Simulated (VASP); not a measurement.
BN (zinc blende) is relaxed at rising pressure, each step from the one before. Symmetry mostly holds the structure type, and other phases were not tried. The mesh follows the cell, and a change of mesh leaves a small step in the series.

BN has the cubic space group F-43m (No. 216), the zinc blende structure, Pearson symbol cF8. Lattice parameters: a = 3.6254 Å, b = 3.6254 Å, c = 3.6254 Å, α = 90.00°, β = 90.00°, γ = 90.00°. B on 4a has 4 N at 1.570 Å (tetrahedral). N on 4d is coordinated by 4 B at 1.570 Å (tetrahedral). (Neighbours: up to the widest gap in distance over summed covalent radii, below 1.35, at either atom.)
(The calculation used a cell of 2 atoms; values per cell refer to that cell.)

Level of theory: PBE GGA, VASP's PBE PAW potentials (set 64) (plane waves; VASP). Run with 620 eV cut-off, 12×12×12 Γ-centred mesh, Gaussian smearing of 0.050 eV, potentials B N.

```
P (GPa)  V (Å³/atom)  H − H(0) (eV/atom)  space group    k-mesh
-------  -----------  ------------------  -----------  --------
0               5.96               0.000        F-43m  12×12×12
5               5.87               0.185        F-43m  12×12×12
10              5.80               0.367        F-43m  13×13×13
20              5.67               0.726        F-43m  13×13×13
30              5.55               1.076        F-43m  13×13×13
45              5.39               1.588        F-43m  13×13×13
```

Pressures at which the relaxation failed are left out.
